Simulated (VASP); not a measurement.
# Cs2NaBH6 (Fm-3m) in VASP: single point with r2SCAN

Aim: the single point of Cs2NaBH6 with r2SCAN.

Everything below comes from runs of VASP 6.6.1. Logs are shortened: lines on timing, memory, paths and dates and some standing lists are left out, and cuts for length are marked.

**1. The cell of the first run**

Symmetry: Fm-3m, No. 225, cubic system. Conventional cell: a = 8.193 Å, b = 8.193 Å, c = 8.193 Å, α = 90.00°, β = 90.00°, γ = 90.00°. Cs (site symmetry -43m) has 12 H at 2.96 Å and 4 Na at 3.55 Å and 4 B at 3.55 Å within 3.9 Å. Na (site symmetry m-3m) has 6 H at 2.64 Å within 3.5 Å. B (site symmetry m-3m) has 6 H at 1.46 Å within 1.9 Å. H (site symmetry 4mm) has 1 B at 1.46 Å within 1.9 Å.

**2. Single point, r2SCAN**

Input file POSCAR:

```
Cs2NaBH6
1.0
    0.0000000000      4.0964559416      4.0964559416
    4.0964559416      0.0000000000      4.0964559416
    4.0964559416      4.0964559416      0.0000000000
Cs Na B H
2 1 1 6
Direct
    0.2500000000      0.2500000000      0.2500000000
    0.7500000000      0.7500000000      0.7500000000
    0.5000000000      0.5000000000      0.5000000000
    0.0000000000      0.0000000000      0.0000000000
    0.1778324889      0.8221675111      0.8221675111
    0.1778324889      0.8221675111      0.1778324889
    0.8221675111      0.1778324889      0.8221675111
    0.8221675111      0.8221675111      0.1778324889
    0.1778324889      0.1778324889      0.8221675111
    0.8221675111      0.1778324889      0.1778324889
```

Input file INCAR.step1:

```
PREC = Accurate ; ENCUT = 520
ISMEAR = 0 ; SIGMA = 0.01
LREAL = False ; LASPH = True
NELM = 100 ; NBANDS = 28
GGA = PE ; ALGO = Normal
EDIFF = 1E-4 ; LWAVE = True
LCHARG = False
```

Input file INCAR.step2:

```
PREC = Accurate ; ENCUT = 520
EDIFF = 1E-6 ; ISMEAR = 0
SIGMA = 0.01 ; LREAL = False
LASPH = True ; NELM = 100
ALGO = Normal ; ISIF = 2
LWAVE = False ; LCHARG = False
METAGGA = R2SCAN ; LMIXTAU = True
NBANDS = 28 ; ISTART = 1
```

Input file KPOINTS:

```
regular mesh
0
Gamma
  6 6 6
```

Potentials or basis: VASP PAW PBE potentials, release 64 (Cs_sv, Na_pv, B, H).

The run is started by

```
$ cat potpaw_PBE.64/Cs_sv/POTCAR potpaw_PBE.64/Na_pv/POTCAR potpaw_PBE.64/B/POTCAR potpaw_PBE.64/H/POTCAR > POTCAR
$ cp INCAR.step1 INCAR
$ mpirun -np 1 vasp_std > vasp.out
$ cp INCAR.step2 INCAR
$ mpirun -np 1 vasp_std > vasp.out
```

OUTCAR:

```text
PREC = Accurate
   ENCUT = 520
   EDIFF = 1E-6
   ISMEAR = 0
   LREAL = False
   LASPH = True
   NELM = 100
   ISIF = 2
   METAGGA = R2SCAN
   ISTART = 1

 ion  position               nearest neighbor table
   1  0.250  0.250  0.250-
   2  0.750  0.750  0.750-
   3  0.500  0.500  0.500-
   4  0.000  0.000  0.000-   5 1.46   6 1.46   7 1.46   8 1.46   9 1.46  10 1.46
   5  0.178  0.822  0.822-   4 1.46
   6  0.178  0.822  0.178-   4 1.46
   7  0.822  0.178  0.822-   4 1.46
   8  0.822  0.822  0.178-   4 1.46
   9  0.178  0.178  0.822-   4 1.46
  10  0.822  0.178  0.178-   4 1.46

  LATTYP: Found a face centered cubic cell.
 ALAT       =     8.1929118832

  Lattice vectors:

 A1 = (   0.0000000000,   4.0964559416,   4.0964559416)
 A2 = (   4.0964559416,   0.0000000000,   4.0964559416)
 A3 = (   4.0964559416,   4.0964559416,   0.0000000000)

Analysis of symmetry for initial positions (statically):
=====================================================================
 Subroutine PRICEL returns:
 Original cell was already a primitive cell.

 Routine SETGRP: Setting up the symmetry group for a
 face centered cubic supercell.

 Subroutine GETGRP returns: Found 48 space group operations
 (whereof 48 operations were pure point group operations)
 out of a pool of 48 trial point group operations.

The static configuration has the point symmetry O_h .

Analysis of symmetry for dynamics (positions and initial velocities):
=====================================================================
 Subroutine PRICEL returns:
 Original cell was already a primitive cell.

 Routine SETGRP: Setting up the symmetry group for a
 face centered cubic supercell.

 Subroutine GETGRP returns: Found 48 space group operations
 (whereof 48 operations were pure point group operations)
 out of a pool of 48 trial point group operations.

The dynamic configuration has the point symmetry O_h .

 Subroutine INISYM returns: Found 48 space group operations
 (whereof 48 operations are pure point group operations),
 and found     1 'primitive' translations

----------------------------------------------------------------------------------------

                                     Primitive cell

  volume of cell :     137.4849

  direct lattice vectors                    reciprocal lattice vectors
     0.000000000  4.096455942  4.096455942    -0.122056726  0.122056726  0.122056726
     4.096455942  0.000000000  4.096455942     0.122056726 -0.122056726  0.122056726
     4.096455942  4.096455942  0.000000000     0.122056726  0.122056726 -0.122056726

  length of vectors
     5.793263550  5.793263550  5.793263550     0.211408451  0.211408451  0.211408451

  position of ions in fractional coordinates (direct lattice)
     0.250000000  0.250000000  0.250000000
     0.750000000  0.750000000  0.750000000
     0.500000000  0.500000000  0.500000000
     0.000000000  0.000000000  0.000000000
     0.177832489  0.822167511  0.822167511
     0.177832489  0.822167511  0.177832489
     0.822167511  0.177832489  0.822167511
     0.822167511  0.822167511  0.177832489
     0.177832489  0.177832489  0.822167511
     0.822167511  0.177832489  0.177832489

  ion indices of the primitive-cell ions
   primitive index   ion index
                 1           1
                 2           2
                 3           3
                 4           4
                 5           5
                 6           6
                 7           7
                 8           8
                 9           9
                10          10

----------------------------------------------------------------------------------------

 KPOINTS: regular mesh

Automatic generation of k-mesh.
 Grid dimensions read from file:
 generate k-points for:    6    6    6

 Generating k-lattice:

  Cartesian coordinates                     Fractional coordinates (reciprocal lattice)
    -0.020342788  0.020342788  0.020342788     0.166666667  0.000000000  0.000000000
     0.020342788 -0.020342788  0.020342788     0.000000000  0.166666667  0.000000000
     0.020342788  0.020342788 -0.020342788     0.000000000  0.000000000  0.166666667

  Length of vectors
     0.035234742  0.035234742  0.035234742

  Shift w.r.t. Gamma in fractional coordinates (k-lattice)
     0.000000000  0.000000000  0.000000000

 Subroutine IBZKPT returns following result:
 ===========================================

 Found     16 irreducible k-points:

 Following reciprocal coordinates:
            Coordinates               Weight
  0.000000  0.000000  0.000000      1.000000
  0.166667  0.000000  0.000000      8.000000
  0.333333  0.000000  0.000000      8.000000
  0.500000  0.000000  0.000000      4.000000
  0.166667  0.166667  0.000000      6.000000
  0.333333  0.166667  0.000000     24.000000
[... 8 lines left out ...]
 -0.333333  0.333333  0.166667     24.000000
 -0.333333  0.500000  0.166667     12.000000
   k-points           NKPTS =     16   k-points in BZ     NKDIM =     16   number of bands    NBANDS=     28
   number of dos      NEDOS =    301   number of ions     NIONS =     10
   total plane-waves  NPLWV = 110592
   dimension x,y,z NGX =    48 NGY =   48 NGZ =   48
   dimension x,y,z NGXF=    96 NGYF=   96 NGZF=   96
   ions per type =               2   1   1   6
   NGX,Y,Z   is equivalent  to a cutoff of  13.77, 13.77, 13.77 a.u.
   NGXF,Y,Z  is equivalent  to a cutoff of  27.55, 27.55, 27.55 a.u.
 SYSTEM =  unknown system
   PREC   = accura    normal or accurate (medium, high low for compatibility)
   ISTART =      1    job   : 0-new  1-cont  2-samecut
   ICHARG =      0    charge: 1-file 2-atom 10-const
   ISPIN  =      1    spin polarized calculation?
   LNONCOLLINEAR =      F non collinear calculations
   LSORBIT =      F    spin-orbit coupling
   LASPH  =      T    aspherical Exc in radial PAW
   ENCUT  =  520.0 eV  38.22 Ry    6.18 a.u.  10.77 10.77 10.77*2*pi/ulx,y,z
   NELM   =    100;   NELMIN=  2; NELMDL=  0     # of ELM steps
   EDIFF  = 0.1E-05   stopping-criterion for ELM
   LREAL  =      F    real-space projection
   EDIFFG = 0.1E-04   stopping-criterion for IOM
   NSW    =      0    number of steps for IOM
   IBRION =     -1    ionic relax: 0-MD 1-quasi-New 2-CG
   NFREE  =      0    steps in history (QN), initial steepest desc. (CG)
   ISIF   =      2    stress and relaxation
   ISYM   =      2    0-nonsym 1-usesym 2-fastsym
   POTIM  = 0.5000    time-step for ionic-motion
   TEBEG  =    0.0;   TEEND  =   0.0 temperature during run
   PSTRESS=    0.0 pullay stress
   NELECT =      34.0000    total number of electrons
   NUPDOWN=      -1.0000    fix difference up-down
   EMIN   =  10.00;   EMAX   =-10.00  energy-range for DOS
   EFERMI =   0.00;   METHOD = LEGACY
   ISMEAR =     0;   SIGMA  =   0.01  broadening in eV -4-tet -1-fermi 0-gaus
   EFERMI_NEDOS =   21; number of points for ismear=-14 and -15
   IALGO  =     38    algorithm
   IMIX   =      4    mixing-type and parameters
     AMIX     =   0.40;   BMIX     =  1.00
     AMIX_MAG =   1.60;   BMIX_MAG =  1.00
  volume/ion in A,a.u.               =      13.75        92.78
  Fermi-wavevector in a.u.,A,eV,Ry     =   1.027581  1.941847 14.366708  1.055923
  Thomas-Fermi vector in A             =   2.161534
   LORBIT       =      0    0 simple, 1 ext, 2 COOP (PROOUT), +10 PAW based schemes
   METAGGA = R2SCAN    functional components
   LHFCALC =     F    Hartree Fock is set to
   AEXX    =    0.0000 exact exchange contribution
   IVDW    =     0    specifies the selected vdW correction
   LEPSILON=     F    determine dielectric tensor
   LRPA    =     F    only Hartree local field effects (RPA)
 non-spin polarized calculation
 Gauss-broadening in eV      SIGMA  =   0.01
  energy-cutoff  :      520.00
  volume of cell :      137.48
 maximum number of plane-waves:      3719
 NGX is ok and might be reduce to    48
   NGX = 21   NGY = 21   NGZ = 21

 number of electron      33.9999993 magnetization

 Free energy of the ion-electron system (eV)
  ---------------------------------------------------
  ext. energy  EPLUGINS =         0.00000000
  ---------------------------------------------------
  free energy    TOTEN  =       -81.78988493 eV

  energy without entropy =      -81.78988493  energy(sigma->0) =      -81.78988493

 E-fermi :   1.9028     XC(G=0):  -9.2107

 val. band max:        1.8612902228   @ k =   0.5000   0.5000   0.0000
 cond. band min:       2.5162384305   @ k =   0.0000   0.0000   0.0000
 fundamental gap:      0.6549482077
 Fermi energy:         1.9028126333

 k-point     1 :       0.0000    0.0000    0.0000
  band No.  band energies     occupation
      1     -24.0825      2.00000
      2     -24.0822      2.00000
      3     -24.0822      2.00000
      4     -20.6497      2.00000
      5     -20.3875      2.00000
      6      -7.6021      2.00000
[... 20 lines left out ...]
     27      10.1579      0.00000
     28      10.1579      0.00000

 k-point     2 :       0.1667    0.0000    0.0000
  band No.  band energies     occupation
      1     -24.0826      2.00000
      2     -24.0824      2.00000
      3     -24.0822      2.00000
      4     -20.6304      2.00000
      5     -20.4038      2.00000
      6      -7.9228      2.00000
[... 20 lines left out ...]
     27       9.6112      0.00000
     28       9.6112      0.00000

 k-point     3 :       0.3333    0.0000    0.0000
  band No.  band energies     occupation
      1     -24.0830      2.00000
      2     -24.0825      2.00000
      3     -24.0822      2.00000
      4     -20.5793      2.00000
      5     -20.4489      2.00000
      6      -8.3137      2.00000
[... 368 lines left out ...]
      3     -24.0824      2.00000
      4     -20.5102      2.00000
      5     -20.5099      2.00000
      6      -8.7155      2.00000
[... 20 lines left out ...]
     27       8.4893      0.00000
     28       8.9303      0.00000

 k-point    16 :      -0.3333    0.5000    0.1667
  band No.  band energies     occupation
      1     -24.0833      2.00000
      2     -24.0827      2.00000
      3     -24.0824      2.00000
      4     -20.5301      2.00000
      5     -20.4881      2.00000
      6      -8.7999      2.00000
[... 20 lines left out ...]
     27       9.1333      0.00000
     28       9.2603      0.00000

------------------------ aborting loop because EDIFF is reached ----------------------------------------

  FORCE on cell =-STRESS in cart. coord.  units (eV):
  Direction    XX          YY          ZZ          XY          YZ          ZX
  --------------------------------------------------------------------------------------
  -------------------------------------------------------------------------------------
  Total       -0.4672916     -0.4672916     -0.4672916      0.0000000     -0.0000000      0.0000000
  in kB       -5.4455746     -5.4455746     -5.4455746      0.0000000     -0.0000000      0.0000000
  external PRESSURE =      -5.4455746 kB  Pullay stress =       0.0000000 kB

 VOLUME and BASIS-vectors are now :
 -----------------------------------------------------------------------------
  energy-cutoff  :      520.00
  volume of cell :      137.48
      direct lattice vectors                 reciprocal lattice vectors
     0.000000000  4.096455942  4.096455942    -0.122056726  0.122056726  0.122056726
     4.096455942  0.000000000  4.096455942     0.122056726 -0.122056726  0.122056726
     4.096455942  4.096455942  0.000000000     0.122056726  0.122056726 -0.122056726

 POSITION                                       TOTAL-FORCE (eV/Angst)
 -----------------------------------------------------------------------------------
      2.04823      2.04823      2.04823        -0.000000      0.000000     -0.000000
      6.14468      6.14468      6.14468        -0.000000      0.000000     -0.000000
      4.09646      4.09646      4.09646        -0.000000      0.000000      0.000000
      0.00000      0.00000      0.00000         0.000000      0.000000     -0.000000
      6.73595      4.09646      4.09646        -0.010162      0.000000      0.000000
      4.09646      1.45697      4.09646         0.000000      0.010162      0.000000
      4.09646      6.73595      4.09646         0.000000     -0.010162      0.000000
      4.09646      4.09646      6.73595         0.000000      0.000000     -0.010162
      4.09646      4.09646      1.45697         0.000000      0.000000      0.010162
      1.45697      4.09646      4.09646         0.010162      0.000000      0.000000
 -----------------------------------------------------------------------------------
    total drift:                               -0.000000     -0.000000     -0.000000

  FREE ENERGIE OF THE ION-ELECTRON SYSTEM (eV)
  ---------------------------------------------------
  free  energy   TOTEN  =       -81.7898849336 eV

  energy  without entropy=      -81.7898849336  energy(sigma->0) =      -81.78988493
```

Wall time 3.7 min (1 thread of AMD EPYC 9R45 (Zen 5), shared host); peak memory 0.36 GiB.

What came out:

```
Free energy            : -81.7899 eV
Pressure               : -0.5 GPa
Largest force          : 0.010 eV/Å
Band gap on the k mesh : 0.65 eV, indirect (least direct gap 1.39 eV)
```

Forces in eV/Å, atoms in the order of the input:
```
Cs   0.000  0.000  0.000
Cs   0.000  0.000  0.000
Na   0.000  0.000  0.000
B    0.000  0.000  0.000
H   -0.010  0.000  0.000
H    0.000  0.010  0.000
H    0.000 -0.010  0.000
H    0.000  0.000 -0.010
H    0.000  0.000  0.010
H    0.010  0.000  0.000
```

Levels at points of the mesh, in eV from the valence-band top:
| k point | band 13 | band 14 | band 15 | band 16 | band 17 | band 18 | band 19 | band 20 | band 21 | band 22 |
| --- | --- | --- | --- | --- | --- | --- | --- | --- | --- | --- |
| (0.00, 0.00, 0.00) | -4.68 | -4.68 | -4.68 | -0.74 | -0.74 | 0.65 | 4.17 | 4.17 | 4.17 | 6.16 |
| (0.50, 0.00, 0.00) | -4.24 | -4.24 | -4.20 | -0.53 | -0.53 | 1.98 | 3.49 | 5.31 | 5.31 | 5.32 |
| (0.50, 0.50, 0.00) | -4.71 | -3.87 | -3.87 | -1.28 | 0.00 | 3.31 | 3.78 | 3.99 | 4.38 | 4.38 |

Caveat: the PAW data sets were made with another functional, which shifts forces and pressure a little; spin-orbit coupling is left out, which moves the levels of the heavy elements.
